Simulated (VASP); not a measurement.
All values below come from PBE GGA, VASP's PBE PAW potentials (set 64) (plane waves; VASP).

VASP ran on this input.

### INCAR
```
! general
SYSTEM  = ZnCu
PREC    = Accurate
ENCUT   = 300
LREAL   = F
LASPH   = T

! electronic loop
EDIFF   = 1E-6
NELM    = 100
ALGO    = Normal
LMAXMIX = 4

! smearing
ISMEAR  = -1
SIGMA   = 0.1

! functional
GGA     = PE

! spin
ISPIN   = 2

! ions
ISIF    = 2

! output
LWAVE   = F
LCHARG  = F
LORBIT  = 11
```

File KPOINTS:
```
Automatic mesh
0
Gamma
11 11 11
0 0 0
```

### POSCAR
```
ZnCu
1.0
  2.8562980000   0.0000000000   0.0000000000
  0.0000000000   2.8562980000   0.0000000000
  0.0000000000   0.0000000000   2.8562980000
Zn Cu
1 1
Cartesian
  1.4281490000   1.4281490000   1.4281490000
  0.0000000000   0.0000000000   0.0000000000
```

POTCAR, in this order: Zn Cu (PBE.64 set). Program: vasp_std. The INCAR's line for the spin-polarised start is left out here.

Output of the run:

OUTCAR:
```
 ion  position               nearest neighbor table
   1  0.500  0.500  0.500-   2 2.47   2 2.47   2 2.47   2 2.47   2 2.47   2 2.47   2 2.47   2 2.47
  LATTYP: Found a simple cubic cell.
 ALAT       =     2.8562980000
 Subroutine PRICEL returns:
 Original cell was already a primitive cell.
 Subroutine GETGRP returns: Found 48 space group operations
The static configuration has the point symmetry O_h .
The dynamic configuration has the point symmetry O_h .
The overall configuration has the point symmetry O_h .
 Subroutine INISYM returns: Found 48 space group operations
 Subroutine IBZKPT returns following result:
 Found     56 irreducible k-points:

 Following reciprocal coordinates:
            Coordinates               Weight
  0.000000  0.000000  0.000000      1.000000
  0.090909  0.000000  0.000000      6.000000
  0.181818  0.000000  0.000000      6.000000
  0.272727  0.000000  0.000000      6.000000
  0.363636  0.000000  0.000000      6.000000
  0.454545  0.000000  0.000000      6.000000
  0.090909  0.090909  0.000000     12.000000
  0.181818  0.090909  0.000000     24.000000
  0.272727  0.090909  0.000000     24.000000
  0.363636  0.090909  0.000000     24.000000
  0.454545  0.090909  0.000000     24.000000
  0.181818  0.181818  0.000000     12.000000
  0.272727  0.181818  0.000000     24.000000
  0.363636  0.181818  0.000000     24.000000
  0.454545  0.181818  0.000000     24.000000
  0.272727  0.272727  0.000000     12.000000
  0.363636  0.272727  0.000000     24.000000
  0.454545  0.272727  0.000000     24.000000
  0.363636  0.363636  0.000000     12.000000
  0.454545  0.363636  0.000000     24.000000
  0.454545  0.454545  0.000000     12.000000
  0.090909  0.090909  0.090909      8.000000
  0.181818  0.090909  0.090909     24.000000
  0.272727  0.090909  0.090909     24.000000
  0.363636  0.090909  0.090909     24.000000
  0.454545  0.090909  0.090909     24.000000
  0.181818  0.181818  0.090909     24.000000
  0.272727  0.181818  0.090909     48.000000
  0.363636  0.181818  0.090909     48.000000
  0.454545  0.181818  0.090909     48.000000
  0.272727  0.272727  0.090909     24.000000
  0.363636  0.272727  0.090909     48.000000
  0.454545  0.272727  0.090909     48.000000
  0.363636  0.363636  0.090909     24.000000
  0.454545  0.363636  0.090909     48.000000
  0.454545  0.454545  0.090909     24.000000
  0.181818  0.181818  0.181818      8.000000
  0.272727  0.181818  0.181818     24.000000
  0.363636  0.181818  0.181818     24.000000
  0.454545  0.181818  0.181818     24.000000
   k-points           NKPTS =     56   k-points in BZ     NKDIM =     56   number of bands    NBANDS=     16
   number of dos      NEDOS =    301   number of ions     NIONS =      2
   total plane-waves  NPLWV =   4096
   dimension x,y,z NGX =    16 NGY =   16 NGZ =   16
   dimension x,y,z NGXF=    32 NGYF=   32 NGZF=   32
   ions per type =               1   1
   PREC   = accura    normal or accurate (medium, high low for compatibility)
   ISTART =      0    job   : 0-new  1-cont  2-samecut
   ICHARG =      2    charge: 1-file 2-atom 10-const
   ISPIN  =      2    spin polarized calculation?
   LNONCOLLINEAR =      F non collinear calculations
   LSORBIT =      F    spin-orbit coupling
   INIWAV =      1    electr: 0-lowe 1-rand  2-diag
   ENCUT  =  300.0 eV  22.05 Ry    4.70 a.u.   4.03  4.03  4.03*2*pi/ulx,y,z
   NELM   =    100;   NELMIN=  2; NELMDL= -5     # of ELM steps
   EDIFF  = 0.1E-05   stopping-criterion for ELM
   LREAL  =      F    real-space projection
   NLSPLINE    = F    spline interpolate recip. space projectors
   LMAXMIX     =    4 max onsite mixed and CHGCAR
...
```

OSZICAR:
```
       N       E                     dE             d eps       ncg     rms          rms(c)
DAV:   1     0.814115559696E+02    0.81412E+02   -0.82758E+03  3840   0.162E+03
DAV:   2    -0.392208981476E+01   -0.85334E+02   -0.82981E+02  3640   0.256E+02
DAV:   3    -0.570371703645E+01   -0.17816E+01   -0.17733E+01  4400   0.484E+01
DAV:   4    -0.571321262670E+01   -0.94956E-02   -0.94952E-02  4144   0.313E+00
DAV:   5    -0.571334004462E+01   -0.12742E-03   -0.12742E-03  4536   0.386E-01    0.133E+01
DAV:   6    -0.584747517879E+01   -0.13414E+00   -0.16813E+01  3856   0.103E+02    0.615E+00
DAV:   7    -0.489814657531E+01    0.94933E+00   -0.38450E+00  3872   0.109E+02    0.267E+00
DAV:   8    -0.489575169072E+01    0.23949E-02   -0.14908E-01  4032   0.444E+00    0.146E+00
DAV:   9    -0.488588561052E+01    0.98661E-02   -0.12435E-02  4600   0.254E+00    0.145E-01
DAV:  10    -0.488582048830E+01    0.65122E-04   -0.62776E-04  5528   0.452E-01    0.301E-02
DAV:  11    -0.488582047368E+01    0.14619E-07   -0.18751E-05  5264   0.982E-02    0.167E-02
DAV:  12    -0.488582096166E+01   -0.48798E-06   -0.22583E-06  3416   0.538E-02
   1 F= -.48858210E+01 E0= -.48793354E+01  d E =-.129711E-01  mag=     0.0001
```

### OUTCAR
```
------------------------ aborting loop because EDIFF is reached ----------------------------------------
  FORCE on cell =-STRESS in cart. coord.  units (eV):
  Direction    XX          YY          ZZ          XY          YZ          ZX
  --------------------------------------------------------------------------------------
  Total        2.2004560      2.2004560      2.2004560     -0.0000000     -0.0000000      0.0000000
  in kB      151.2908709    151.2908709    151.2908709     -0.0000000     -0.0000000      0.0000000
  external PRESSURE =     151.2908709 kB  Pullay stress =       0.0000000 kB
  volume of cell :       23.30
      direct lattice vectors                 reciprocal lattice vectors
     2.856298000  0.000000000  0.000000000     0.350103526  0.000000000  0.000000000
     0.000000000  2.856298000  0.000000000     0.000000000  0.350103526  0.000000000
     0.000000000  0.000000000  2.856298000     0.000000000  0.000000000  0.350103526
 POSITION                                       TOTAL-FORCE (eV/Angst)
 -----------------------------------------------------------------------------------
      1.42815      1.42815      1.42815         0.000000      0.000000      0.000000
      0.00000      0.00000      0.00000         0.000000      0.000000      0.000000
 -----------------------------------------------------------------------------------
    total drift:                                0.000000      0.000000      0.000000
  FREE ENERGIE OF THE ION-ELECTRON SYSTEM (eV)
  ---------------------------------------------------
  free  energy   TOTEN  =        -4.8858209617 eV

  energy  without entropy=       -4.8728498941  energy(sigma->0) =       -4.87933543

 total charge

# of ion       s       p       d       tot
------------------------------------------
    1        0.604   0.605   9.741  10.950
    2        0.453   0.451   9.192  10.096
--------------------------------------------------
tot          1.057   1.056  18.933  21.047

 magnetization (x)

# of ion       s       p       d       tot
------------------------------------------
    1        0.000   0.000  -0.000   0.000
    2       -0.000  -0.000   0.000   0.000
--------------------------------------------------
tot          0.000   0.000   0.000   0.000
```
(Selected blocks of OUTCAR.)

At this cut-off the stress carries a Pulay error, which pulls relaxed volumes low. The run has a spin-polarised start.

The structure is the CsCl-type cell of a computed database's ZnCu entry, with its size scaled; how it stands against other phases isn't given here. The cell was not relaxed at this level: it is compressed, hence the large positive pressure. The run is one of a series of settings (ISPIN = 2, a spin-polarised start, where the base run has no spin polarisation), some of them coarse on purpose.
